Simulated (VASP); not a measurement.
Output of a VASP run:

### OUTCAR
```
 ion  position               nearest neighbor table
   1  0.000  0.000  0.000-   2 3.46   2 3.46   2 3.46   2 3.46   2 3.46   2 3.46   2 3.46   2 3.46
  LATTYP: Found a simple cubic cell.
 ALAT       =     3.9900000000
 Subroutine PRICEL returns:
 Original cell was already a primitive cell.
 Subroutine GETGRP returns: Found 48 space group operations
The static configuration has the point symmetry O_h .
The dynamic configuration has the point symmetry O_h .
 Subroutine INISYM returns: Found 48 space group operations
 Subroutine IBZKPT returns following result:
 Found     20 irreducible k-points:

 Following reciprocal coordinates:
            Coordinates               Weight
  0.000000  0.000000  0.000000      1.000000
  0.166667  0.000000  0.000000      6.000000
  0.333333  0.000000  0.000000      6.000000
  0.500000  0.000000  0.000000      3.000000
  0.166667  0.166667  0.000000     12.000000
  0.333333  0.166667  0.000000     24.000000
  0.500000  0.166667  0.000000     12.000000
  0.333333  0.333333  0.000000     12.000000
  0.500000  0.333333  0.000000     12.000000
  0.500000  0.500000  0.000000      3.000000
  0.166667  0.166667  0.166667      8.000000
  0.333333  0.166667  0.166667     24.000000
  0.500000  0.166667  0.166667     12.000000
  0.333333  0.333333  0.166667     24.000000
  0.500000  0.333333  0.166667     24.000000
  0.500000  0.500000  0.166667      6.000000
  0.333333  0.333333  0.333333      8.000000
  0.500000  0.333333  0.333333     12.000000
  0.500000  0.500000  0.333333      6.000000
  0.500000  0.500000  0.500000      1.000000
   k-points           NKPTS =     20   k-points in BZ     NKDIM =     20   number of bands    NBANDS=     14
   number of dos      NEDOS =    301   number of ions     NIONS =      2
   total plane-waves  NPLWV =  27000
   dimension x,y,z NGX =    30 NGY =   30 NGZ =   30
   dimension x,y,z NGXF=    60 NGYF=   60 NGZF=   60
   ions per type =               1   1
   PREC   = accura    normal or accurate (medium, high low for compatibility)
   ISTART =      0    job   : 0-new  1-cont  2-samecut
   ICHARG =      2    charge: 1-file 2-atom 10-const
   ISPIN  =      1    spin polarized calculation?
   LNONCOLLINEAR =      F non collinear calculations
   LSORBIT =      F    spin-orbit coupling
   INIWAV =      1    electr: 0-lowe 1-rand  2-diag
   ENCUT  =  520.0 eV  38.22 Ry    6.18 a.u.   7.42  7.42  7.42*2*pi/ulx,y,z
   NELM   =    100;   NELMIN=  2; NELMDL= -5     # of ELM steps
   EDIFF  = 0.1E-05   stopping-criterion for ELM
   LREAL  =      F    real-space projection
   NLSPLINE    = F    spline interpolate recip. space projectors
   LMAXMIX     =    4 max onsite mixed and CHGCAR
   VOSKOWN=      0    Vosko Wilk Nusair interpolation
   EDIFFG = -.1E-01   stopping-criterion for IOM
   NSW    =     60    number of steps for IOM
   NBLOCK =      1;   KBLOCK =     60    inner block; outer block
   IBRION =      2    ionic relax: 0-MD 1-quasi-New 2-CG
   NFREE  =      1    steps in history (QN), initial steepest desc. (CG)
   ISIF   =      3    stress and relaxation
   ISYM   =      2    0-nonsym 1-usesym 2-fastsym
   TEIN   =    0.0    initial temperature
   TEBEG  =    0.0;   TEEND  =   0.0 temperature during run
   SMASS  =  -3.00    Nose mass-parameter (am)
   PSTRESS=    0.0 pullay stress
   NELECT =      20.0000    total number of electrons
   EFERMI =   0.00;   METHOD = LEGACY
   ISMEAR =     0;   SIGMA  =   0.05  broadening in eV -4-tet -1-fermi 0-gaus
   IALGO  =     38    algorithm
   LDIAG  =      T    sub-space diagonalisation (order eigenvalues)
   IMIX   =      4    mixing-type and parameters
     AMIX     =   0.40;   BMIX     =  1.00
     AMIX_MAG =   1.60;   BMIX_MAG =  1.00
     AMIN     =   0.10
   GGA     = PE    functional components
   VOSKOWN =     0    Vosko Wilk Nusair interpolation
   LHFCALC =     F    Hartree Fock is set to
   LHFONE  =     F    Hartree Fock one center treatment
   AEXX    =    0.0000 exact exchange contribution
...
```

OSZICAR:
```
...
DAV:   5    -0.554330476158E+01    0.53160E-04   -0.48728E-04   596   0.171E-01    0.231E-02
DAV:   6    -0.554329771287E+01    0.70487E-05   -0.27497E-05   566   0.440E-02    0.872E-03
DAV:   7    -0.554329769750E+01    0.15369E-07   -0.12793E-06   388   0.963E-03
   2 F= -.60208745E+01 E0= -.60208745E+01  d E =-.135284E-01
       N       E                     dE             d eps       ncg     rms          rms(c)
DAV:   1    -0.683976486134E+01   -0.12965E+01   -0.26086E+01   560   0.432E+01    0.711E+00
DAV:   2    -0.571647422804E+01    0.11233E+01   -0.20730E+00   560   0.109E+01    0.219E+00
DAV:   3    -0.553325623260E+01    0.18322E+00   -0.60741E-01   560   0.607E+00    0.182E+00
DAV:   4    -0.552743896774E+01    0.58173E-02   -0.14020E-02   574   0.920E-01    0.381E-01
DAV:   5    -0.552679344549E+01    0.64552E-03   -0.44890E-03   602   0.505E-01    0.918E-02
DAV:   6    -0.552671469243E+01    0.78753E-04   -0.23618E-04   572   0.126E-01    0.278E-02
DAV:   7    -0.552671659634E+01   -0.19039E-05   -0.14601E-05   598   0.340E-02    0.107E-02
DAV:   8    -0.552671799580E+01   -0.13995E-05   -0.20254E-06   534   0.948E-03    0.167E-03
DAV:   9    -0.552671813049E+01   -0.13469E-06   -0.18434E-07   286   0.337E-03
   3 F= -.60531554E+01 E0= -.60531554E+01  d E =-.458093E-01
       N       E                     dE             d eps       ncg     rms          rms(c)
DAV:   1    -0.565794730652E+01   -0.13123E+00   -0.23137E+00   560   0.125E+01    0.195E+00
DAV:   2    -0.555248817401E+01    0.10546E+00   -0.21984E-01   560   0.359E+00    0.623E-01
DAV:   3    -0.553753375792E+01    0.14954E-01   -0.56646E-02   560   0.186E+00    0.427E-01
DAV:   4    -0.553724680706E+01    0.28695E-03   -0.14336E-03   566   0.274E-01    0.395E-02
DAV:   5    -0.553721230560E+01    0.34501E-04   -0.24252E-04   584   0.111E-01    0.309E-02
DAV:   6    -0.553721314614E+01   -0.84054E-06   -0.12653E-05   566   0.281E-02    0.107E-02
DAV:   7    -0.553721296411E+01    0.18203E-06   -0.10172E-06   364   0.661E-03
   4 F= -.60586271E+01 E0= -.60586271E+01  d E =-.512810E-01
       N       E                     dE             d eps       ncg     rms          rms(c)
DAV:   1    -0.554855344474E+01   -0.11340E-01   -0.17783E-01   560   0.349E+00    0.547E-01
DAV:   2    -0.554052644624E+01    0.80270E-02   -0.16313E-02   560   0.978E-01    0.174E-01
DAV:   3    -0.553935703906E+01    0.11694E-02   -0.43618E-03   560   0.518E-01    0.124E-01
DAV:   4    -0.553934203263E+01    0.15006E-04   -0.10828E-04   566   0.757E-02    0.115E-02
DAV:   5    -0.553933914767E+01    0.28850E-05   -0.24230E-05   590   0.358E-02    0.748E-03
DAV:   6    -0.553933893099E+01    0.21668E-06   -0.11807E-06   374   0.888E-03
   5 F= -.60585934E+01 E0= -.60585934E+01  d E =-.512473E-01
       N       E                     dE             d eps       ncg     rms          rms(c)
DAV:   1    -0.554121415814E+01   -0.18750E-02   -0.58919E-02   560   0.201E+00    0.318E-01
DAV:   2    -0.553856875319E+01    0.26454E-02   -0.53302E-03   560   0.558E-01    0.101E-01
DAV:   3    -0.553817385267E+01    0.39490E-03   -0.14472E-03   560   0.298E-01    0.733E-02
DAV:   4    -0.553815848005E+01    0.15373E-04   -0.34946E-05   566   0.433E-02    0.741E-03
DAV:   5    -0.553815742613E+01    0.10539E-05   -0.88423E-06   572   0.218E-02    0.375E-03
DAV:   6    -0.553815739803E+01    0.28096E-07   -0.46033E-07   280   0.559E-03
   6 F= -.60587453E+01 E0= -.60587453E+01  d E =-.513992E-01
```

### OUTCAR
```
------------------------ aborting loop because EDIFF is reached ----------------------------------------
 Edisp (eV)   -0.52059
  FORCE on cell =-STRESS in cart. coord.  units (eV):
  Direction    XX          YY          ZZ          XY          YZ          ZX
  --------------------------------------------------------------------------------------
  Total      -0.01056    -0.01056    -0.01056     0.00000     0.00000    -0.00000
  in kB      -0.24461    -0.24461    -0.24461     0.00000     0.00000    -0.00000
  external pressure =       -0.24 kB  Pullay stress =        0.00 kB
  volume of cell :       69.19
      direct lattice vectors                 reciprocal lattice vectors
     4.105364423 -0.000000000 -0.000000000     0.243583735 -0.000000000 -0.000000000
     0.000000000  4.105364423 -0.000000000     0.000000000  0.243583735 -0.000000000
     0.000000000  0.000000000  4.105364423     0.000000000  0.000000000  0.243583735
  FREE ENERGIE OF THE ION-ELECTRON SYSTEM (eV)
  ---------------------------------------------------
  free  energy   TOTEN  =        -6.0587452813 eV

  energy  without entropy=       -6.0587452813  energy(sigma->0) =       -6.05874528

 reached required accuracy - stopping structural energy minimisation
```
(Selected blocks of OUTCAR.)

### POSCAR
```
TlBr
1
    3.9900000000     0.0000000000     0.0000000000
    0.0000000000     3.9900000000     0.0000000000
    0.0000000000     0.0000000000     3.9900000000
Tl Br
1 1
Direct
  0.0000000000   0.0000000000   0.0000000000
  0.5000000000   0.5000000000   0.5000000000
```

Problem. Write an INCAR and KPOINTS that could have produced this output.

Solution. This is not unique; one that fits is the input of the run itself, PBE GGA with D3 dispersion (zero damping), plane waves, VASP's PBE PAW potentials (set 64).

### KPOINTS
```
Automatic mesh
0
Gamma
6 6 6
0 0 0
```

INCAR:
```
SYSTEM = TlBr
PREC = Accurate
ENCUT = 520
EDIFF = 1E-6
NELM = 100
ALGO = Normal
LREAL = .FALSE.
LASPH = .TRUE.
ISMEAR = 0
SIGMA = 0.05
GGA = PE
IVDW = 11
LMAXMIX = 4
LWAVE = .FALSE.
LCHARG = .FALSE.
IBRION = 2
ISIF = 3
NSW = 60
EDIFFG = -0.01
```

POTCAR, in this order: Tl_d Br (PBE.64 set). Program: vasp_std.

Energy and stress use the plane-wave basis of the starting cell.

The compound is TlBr in the CsCl type structure. This run relaxes it. Symmetry was kept, so distortions that lower it aren't found.
